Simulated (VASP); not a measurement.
# LaCr2Si2C with PBEsol + U: from relaxation to properties, part 5 of 12

What structure does LaCr2Si2C take at this level, and what are its properties? The start is a computed cell from the Materials Project.

VASP 6.6.1, plane waves and PAW; the level of theory is named at each step.

Still holding for the runs below: A U on the itinerant d states of such a compound is hard to justify; it moves the bands at the Fermi level and favours large moments.

So far, largest spin moment in the PAW sphere (μB): step 2 (magnetic order: ferromagnetic) 2.60; step 3 (magnetic order: antiferromagnetic within the cell) 2.78; step 4 (magnetic order: antiferromagnetic, q = (0, 0, 1/2)) 2.42; step 5 (magnetic order: antiferromagnetic, q = (1/2, 1/2, 1/2)) 2.70.

## Step 6: Magnetic order: antiferromagnetic, q = (1/2, 1/2, 0)

Level of this step: PBEsol, DFT+U (Cr d 4 eV), spin-polarised from an antiferromagnetic start; plane waves and PAW (La, Cr_pv, Si, C) (VASP).

Next, a pattern with opposite moments, which needs a doubled cell; q is given in the reciprocal vectors of the primitive cell.

Input file INCAR:

```
SYSTEM = LaCr2Si2C
PREC = Accurate
ENCUT = 520
EDIFF = 1E-06
NELM = 150
ISMEAR = 0
SIGMA = 0.05
LREAL = .FALSE.
ALGO = Normal
GGA = PS
NBANDS = 65
ISPIN = 2
MAGMOM = 0 0 3 -3 3 -3 0 0 0 0 0 0
LDAU = .TRUE.
LDAUTYPE = 2
LDAUL = -1 2 -1 -1
LDAUU = 0 4 0 0
LDAUJ = 0 0 0 0
LDAUPRINT = 1
LASPH = .TRUE.
LMAXMIX = 6
AMIX = 0.2
BMIX = 1E-04
AMIX_MAG = 0.8
BMIX_MAG = 1E-04
LORBIT = 11
LWAVE = .FALSE.
LCHARG = .FALSE.
KPAR = 8
ISIF = 2
```

Input file POSCAR:

```
LaCr2Si2C
1.0
    8.0414506600      0.0000000000      0.0000000000
    4.0207253300      4.0207253300      0.0000000000
    0.0000000000      0.0000000000      5.5590229800
La Cr Si C
2 4 4 2
Direct
    0.0000000000      0.0000000000      0.0000000000
    0.5000000000      0.0000000000      0.0000000000
    0.7500000000      0.5000000000      0.5000000000
    0.2500000000      0.5000000000      0.5000000000
    0.2500000000      0.0000000000      0.5000000000
    0.7500000000      0.0000000000      0.5000000000
    0.0000000000      0.5000000000      0.7753029900
    0.5000000000      0.5000000000      0.7753029900
    0.0000000000      0.5000000000      0.2246970100
    0.5000000000      0.5000000000      0.2246970100
    0.0000000000      0.0000000000      0.5000000000
    0.5000000000      0.0000000000      0.5000000000
```

Input file KPOINTS:

```
Automatic mesh
0
Gamma
6 6 4
0 0 0
```

Potentials, in the order of the species: La, Cr_pv, Si and C (PBE family, release 64).

Command:

```console
$ mpirun -np 8 vasp_std
```

The program printed:

```text
[... set-up lines as in an earlier step ...]
 entering main loop
       N       E                     dE             d eps       ncg     rms          rms(c)
DAV:   1     0.112999277650E+04    0.11300E+04   -0.40702E+04 14560   0.199E+03
DAV:   2     0.116885472510E+03   -0.10131E+04   -0.94532E+03 13288   0.492E+02
DAV:   3    -0.767286476856E+02   -0.19361E+03   -0.18027E+03 15988   0.199E+02
DAV:   4    -0.982605227210E+02   -0.21532E+02   -0.20017E+02 21927   0.662E+01
DAV:   5    -0.100201776544E+03   -0.19413E+01   -0.18558E+01 24279   0.189E+01    0.486E+01
DAV:   6    -0.885248693707E+02    0.11677E+02   -0.21750E+02 19400   0.640E+01    0.270E+01
DAV:   7    -0.822214996036E+02    0.63034E+01   -0.68396E+01 21703   0.460E+01    0.144E+01
DAV:   8    -0.829137660360E+02   -0.69227E+00   -0.83544E+00 21824   0.143E+01    0.886E+00
DAV:   9    -0.832934939171E+02   -0.37973E+00   -0.22831E+00 19535   0.744E+00    0.587E+00
DAV:  10    -0.834631161431E+02   -0.16962E+00   -0.10314E+00 20888   0.430E+00    0.384E+00
DAV:  11    -0.834691652722E+02   -0.60491E-02   -0.36666E-01 19038   0.257E+00    0.201E+00
DAV:  12    -0.834707740640E+02   -0.16088E-02   -0.16806E-01 19232   0.208E+00    0.851E-01
DAV:  13    -0.834803838202E+02   -0.96098E-02   -0.28702E-02 22528   0.917E-01    0.466E-01
DAV:  14    -0.834806463610E+02   -0.26254E-03   -0.96955E-03 17952   0.407E-01    0.266E-01
DAV:  15    -0.834813612214E+02   -0.71486E-03   -0.19616E-03 23856   0.253E-01    0.197E-01
DAV:  16    -0.834816700746E+02   -0.30885E-03   -0.10178E-03 17544   0.114E-01    0.972E-02
DAV:  17    -0.834818474857E+02   -0.17741E-03   -0.35254E-04 23512   0.980E-02    0.582E-02
DAV:  18    -0.834819419002E+02   -0.94414E-04   -0.20493E-04 20320   0.558E-02    0.424E-02
DAV:  19    -0.834819703917E+02   -0.28491E-04   -0.69774E-05 22920   0.375E-02    0.335E-02
DAV:  20    -0.834820003506E+02   -0.29959E-04   -0.59220E-05 18384   0.359E-02    0.195E-02
DAV:  21    -0.834820114337E+02   -0.11083E-04   -0.42431E-05 21856   0.280E-02    0.126E-02
DAV:  22    -0.834820175329E+02   -0.60992E-05   -0.17736E-05 20192   0.194E-02    0.943E-03
DAV:  23    -0.834820197282E+02   -0.21953E-05   -0.65733E-06 15608   0.128E-02    0.594E-03
DAV:  24    -0.834820213778E+02   -0.16497E-05   -0.41780E-06 14456   0.113E-02    0.393E-03
DAV:  25    -0.834820222616E+02   -0.88372E-06   -0.27217E-06 11768   0.999E-03
   1 F= -.83482022E+02 E0= -.83476469E+02  d E =-.111056E-01  mag=     0.0000
```

The job ended after 8.1 min (8 MPI ranks of AMD EPYC 7R43, shared host; peak memory 7.7 GiB).

OUTCAR, selected parts (step 6):

```text
   k-points           NKPTS =     48   k-points in BZ     NKDIM =     48   number of bands    NBANDS=     65

   ENCUT  =  520.0 eV  38.22 Ry    6.18 a.u.  14.95 10.57 10.34*2*pi/ulx,y,z

   NELECT =      94.0000    total number of electrons

atom =   3  type =  2  l = 2

 onsite density matrix

spin component  1

  0.5623  0.0000 -0.0286  0.0000  0.0194
  0.0000  0.8221 -0.0000 -0.0144 -0.0000
 -0.0286 -0.0000  0.7163  0.0000 -0.1239
  0.0000 -0.0144  0.0000  0.7102  0.0000
  0.0194 -0.0000 -0.1239  0.0000  0.6506

spin component  2

  0.1434 -0.0000  0.0057 -0.0000 -0.0096
 -0.0000  0.1074  0.0000 -0.0045 -0.0000
  0.0057  0.0000  0.1275 -0.0000  0.1103
 -0.0000 -0.0045 -0.0000  0.1370  0.0000
 -0.0096 -0.0000  0.1103  0.0000  0.2981

 occupancies and eigenvectors

  o =  0.0722  v =  0.0000  0.0000  0.0000  0.0000  0.0000  0.1301  0.0000 -0.8889  0.0000  0.4393      0.0000  0.0000  0.0000  0.0000  0.0000  0.0000  0.0000  0.0000  0.0000  0.0000
  o =  0.1067  v =  0.0000  0.0000  0.0000  0.0000  0.0000 -0.0000  0.9891  0.0000  0.1473 -0.0000      0.0000  0.0000  0.0000  0.0000  0.0000  0.0000  0.0000  0.0000  0.0000  0.0000
  o =  0.1377  v =  0.0000  0.0000  0.0000  0.0000  0.0000 -0.0000  0.1473  0.0000 -0.9891 -0.0000      0.0000  0.0000  0.0000  0.0000  0.0000  0.0000  0.0000  0.0000  0.0000  0.0000
  o =  0.1445  v =  0.0000  0.0000  0.0000  0.0000  0.0000 -0.9911 -0.0000 -0.1296  0.0000  0.0312      0.0000  0.0000  0.0000  0.0000  0.0000  0.0000  0.0000  0.0000  0.0000  0.0000
  o =  0.3524  v =  0.0000  0.0000  0.0000  0.0000  0.0000 -0.0292  0.0000  0.4395 -0.0000  0.8978      0.0000  0.0000  0.0000  0.0000  0.0000  0.0000  0.0000  0.0000  0.0000  0.0000
  o =  0.5541  v = -0.4958  0.0000 -0.5807  0.0000 -0.6457  0.0000  0.0000  0.0000  0.0000  0.0000      0.0000  0.0000  0.0000  0.0000  0.0000  0.0000  0.0000  0.0000  0.0000  0.0000
  o =  0.5587  v =  0.8579  0.0000 -0.2123  0.0000 -0.4679  0.0000  0.0000  0.0000  0.0000  0.0000      0.0000  0.0000  0.0000  0.0000  0.0000  0.0000  0.0000  0.0000  0.0000  0.0000
  o =  0.7083  v =  0.0000 -0.1254 -0.0000 -0.9921  0.0000  0.0000  0.0000  0.0000  0.0000  0.0000      0.0000  0.0000  0.0000  0.0000  0.0000  0.0000  0.0000  0.0000  0.0000  0.0000
  o =  0.8164  v =  0.1346 -0.0000 -0.7860  0.0000  0.6034  0.0000  0.0000  0.0000  0.0000  0.0000      0.0000  0.0000  0.0000  0.0000  0.0000  0.0000  0.0000  0.0000  0.0000  0.0000
  o =  0.8240  v =  0.0000  0.9921 -0.0000 -0.1254  0.0000  0.0000  0.0000  0.0000  0.0000  0.0000      0.0000  0.0000  0.0000  0.0000  0.0000  0.0000  0.0000  0.0000  0.0000  0.0000

atom =   4  type =  2  l = 2

 onsite density matrix

spin component  1

  0.1434  0.0000  0.0057 -0.0000 -0.0096
  0.0000  0.1074 -0.0000 -0.0045 -0.0000
  0.0057 -0.0000  0.1275 -0.0000  0.1103
 -0.0000 -0.0045 -0.0000  0.1370  0.0000
 -0.0096 -0.0000  0.1103  0.0000  0.2981

spin component  2

  0.5623 -0.0000 -0.0286  0.0000  0.0194
 -0.0000  0.8221  0.0000 -0.0144 -0.0000
 -0.0286  0.0000  0.7163  0.0000 -0.1239
  0.0000 -0.0144  0.0000  0.7102 -0.0000
  0.0194 -0.0000 -0.1239 -0.0000  0.6506

 occupancies and eigenvectors

  o =  0.0722  v =  0.1301  0.0000 -0.8889 -0.0000  0.4393  0.0000  0.0000  0.0000  0.0000  0.0000      0.0000  0.0000  0.0000  0.0000  0.0000  0.0000  0.0000  0.0000  0.0000  0.0000
  o =  0.1067  v = -0.0000  0.9891  0.0000  0.1473 -0.0000  0.0000  0.0000  0.0000  0.0000  0.0000      0.0000  0.0000  0.0000  0.0000  0.0000  0.0000  0.0000  0.0000  0.0000  0.0000
  o =  0.1377  v =  0.0000 -0.1473 -0.0000  0.9891  0.0000  0.0000  0.0000  0.0000  0.0000  0.0000      0.0000  0.0000  0.0000  0.0000  0.0000  0.0000  0.0000  0.0000  0.0000  0.0000
  o =  0.1445  v =  0.9911  0.0000  0.1296 -0.0000 -0.0312  0.0000  0.0000  0.0000  0.0000  0.0000      0.0000  0.0000  0.0000  0.0000  0.0000  0.0000  0.0000  0.0000  0.0000  0.0000
[...]
o =  0.3524  v =  0.0292  0.0000 -0.4395 -0.0000  0.8978  0.0000  0.0000  0.0000  0.0000  0.0000      0.0000  0.0000  0.0000  0.0000  0.0000  0.0000  0.0000  0.0000  0.0000  0.0000
  o =  0.5541  v =  0.0000  0.0000  0.0000  0.0000  0.0000 -0.4958  0.0000 -0.5807  0.0000  0.6457      0.0000  0.0000  0.0000  0.0000  0.0000  0.0000  0.0000  0.0000  0.0000  0.0000
  o =  0.5587  v =  0.0000  0.0000  0.0000  0.0000  0.0000  0.8579  0.0000 -0.2123  0.0000  0.4679      0.0000  0.0000  0.0000  0.0000  0.0000  0.0000  0.0000  0.0000  0.0000  0.0000
  o =  0.7083  v =  0.0000  0.0000  0.0000  0.0000  0.0000  0.0000 -0.9921 -0.0000 -0.1254 -0.0000      0.0000  0.0000  0.0000  0.0000  0.0000  0.0000  0.0000  0.0000  0.0000  0.0000
  o =  0.8164  v =  0.0000  0.0000  0.0000  0.0000  0.0000  0.1346  0.0000 -0.7860  0.0000 -0.6034      0.0000  0.0000  0.0000  0.0000  0.0000  0.0000  0.0000  0.0000  0.0000  0.0000
  o =  0.8240  v =  0.0000  0.0000  0.0000  0.0000  0.0000 -0.0000 -0.1254  0.0000  0.9921  0.0000      0.0000  0.0000  0.0000  0.0000  0.0000  0.0000  0.0000  0.0000  0.0000  0.0000

 E-fermi :   9.6315

 spin component 1
 k-point     1 :       0.0000    0.0000    0.0000
  band No.  band energies     occupation
    ...
     42       7.5322      1.00000
     43       7.6967      1.00000
     44       8.4699      1.00000
     45       9.1165      1.00000
     46       9.4426      1.00000
     47       9.9946      0.00000
     48      10.1543      0.00000
     49      10.1566      0.00000
     50      10.2389      0.00000
     51      10.2951      0.00000
    ...

 k-point     2 :       0.1667    0.0000    0.0000
  band No.  band energies     occupation
    ...
     43       7.8469      1.00000
     44       8.3192      1.00000
     45       9.2344      1.00000
     46       9.4484      1.00000
     47       9.4919      0.99996
     48       9.8834      0.00000
     49      10.2421      0.00000
     50      10.3606      0.00000
     51      10.4899      0.00000
     52      10.8463      0.00000
    ...

  Total        8.4045055      8.4045055     -0.8273810      0.4199712      0.0000000      0.0000000
  in kB       74.9178786     74.9178786     -7.3752861      3.7436291      0.0000000      0.0000000
  external PRESSURE =      47.4868237 kB  Pullay stress =       0.0000000 kB

 POSITION                                       TOTAL-FORCE (eV/Angst)
 -----------------------------------------------------------------------------------
      0.00000      0.00000      0.00000         0.000000      0.000000      0.000000
      4.02073      0.00000      0.00000         0.000000      0.000000      0.000000
      8.04145      2.01036      2.77951         0.000000      0.000000      0.000000
      4.02073      2.01036      2.77951         0.000000      0.000000      0.000000
      2.01036      0.00000      2.77951         0.000000      0.000000      0.000000
      6.03109      0.00000      2.77951         0.000000      0.000000      0.000000
      2.01036      2.01036      4.30993         0.000000     -0.000000      0.738748
      6.03109      2.01036      4.30993        -0.000000     -0.000000      0.738748
      2.01036      2.01036      1.24910        -0.000000      0.000000     -0.738748
      6.03109      2.01036      1.24910         0.000000      0.000000     -0.738748
      0.00000      0.00000      2.77951         0.000000      0.000000      0.000000
      4.02073      0.00000      2.77951         0.000000      0.000000      0.000000
 -----------------------------------------------------------------------------------
    total drift:                               -0.000000     -0.000000     -0.000000

  FREE ENERGIE OF THE ION-ELECTRON SYSTEM (eV)
  ---------------------------------------------------
  free  energy   TOTEN  =       -83.4820222616 eV

  energy  without entropy=      -83.4709166140  energy(sigma->0) =      -83.47646944

 magnetization (x)
# of ion       s       p       d       f       tot
--------------------------------------------------
    1        0.000   0.000   0.000   0.000   0.000
    2        0.000   0.000   0.000   0.000   0.000
    3        0.021   0.038   2.640   0.000   2.698
    4       -0.021  -0.038  -2.640   0.000  -2.698
    5        0.021   0.038   2.640   0.000   2.698
    6       -0.021  -0.038  -2.640   0.000  -2.698
    7        0.000   0.000   0.000   0.000   0.000
    8        0.000   0.000   0.000   0.000   0.000
    9        0.000   0.000   0.000   0.000   0.000
   10        0.000   0.000   0.000   0.000   0.000
   11        0.000   0.000   0.000   0.000   0.000
   12        0.000   0.000   0.000   0.000   0.000
--------------------------------------------------
tot          0.000   0.000   0.000   0.000   0.000

[... 1 part as in an earlier step ...]

[... 14 further parts left out ...]
```

At this level the cell is under a pressure of 4.7 GPa, so at these settings it is away from equilibrium.

Numbers from this step:

| Property | Result |
| --- | --- |
| SCF cycles | 25 |
| irreducible k-points | 48 |
| free energy (TOTEN) | -83.4820 eV |
| energy at zero smearing | -83.4765 eV |
| Fermi energy | 9.632 eV |
| pressure | 4.749 GPa |

Force by atom:

| atom | x (eV/Å) | y (eV/Å) | z (eV/Å) | size |
| --- | --- | --- | --- | --- |
| La1 | 0.000 | 0.000 | 0.000 | 0.000 |
| La2 | 0.000 | 0.000 | 0.000 | 0.000 |
| Cr3 | 0.000 | 0.000 | 0.000 | 0.000 |
| Cr4 | 0.000 | 0.000 | 0.000 | 0.000 |
| Cr5 | 0.000 | 0.000 | 0.000 | 0.000 |
| Cr6 | 0.000 | 0.000 | 0.000 | 0.000 |
| Si7 | 0.000 | 0.000 | 0.739 | 0.739 |
| Si8 | 0.000 | 0.000 | 0.739 | 0.739 |
| Si9 | 0.000 | 0.000 | -0.739 | 0.739 |
| Si10 | 0.000 | 0.000 | -0.739 | 0.739 |
| C11 | 0.000 | 0.000 | 0.000 | 0.000 |
| C12 | 0.000 | 0.000 | 0.000 | 0.000 |

The energy lies +53.1 meV an atom from the first pattern. The run ends antiferromagnetic with a largest moment of 2.70 μB, and the mesh shows no gap.

## Step 7: The orders side by side

This step: collinear orders at PBEsol, DFT+U (Cr d 4 eV); plane waves and PAW (VASP 6.6.1).

Derived from the runs above.

Patterns, by row:

| start | atoms | energy less that of the first (meV/atom) | largest site moment (μB) | end state |
| --- | --- | --- | --- | --- |
| ferromagnetic | 6 | 0 | 2.6 | ferromagnetic |
| antiferromagnetic within the cell | 6 | 44.3 | 2.78 | antiferromagnetic |
| antiferromagnetic, q = (0, 0, 1/2) | 12 | 14 | 2.42 | antiferromagnetic |
| antiferromagnetic, q = (1/2, 1/2, 1/2) | 12 | 54 | 2.7 | antiferromagnetic |
| antiferromagnetic, q = (1/2, 1/2, 0) | 12 | 53.1 | 2.7 | antiferromagnetic |

The session goes on in the lowest magnetic state found: ferromagnetic. The next one lies 14.0 meV an atom higher.

(Part 5 of 12 ends here.)

[Lines on the potential files, build, host, timing and source positions are cut from VASP's logs without a mark.]

[Logs are printed without paths, hosts, clocks, repeated set-up lines and the standing remarks that a program may print on its own settings, such as how far it seeks lower states.]

[Hosts, paths, dates, database ids (printed as entryN), source tags and the programs' standing remarks are cut or masked in the printed files.]

[A measured line is paired with the nearest computed mode of its activity, which favours agreement.]

[In band tables of VASP the shares of atoms and orbitals are scaled to a sum of 1 inside the atoms' spheres.]
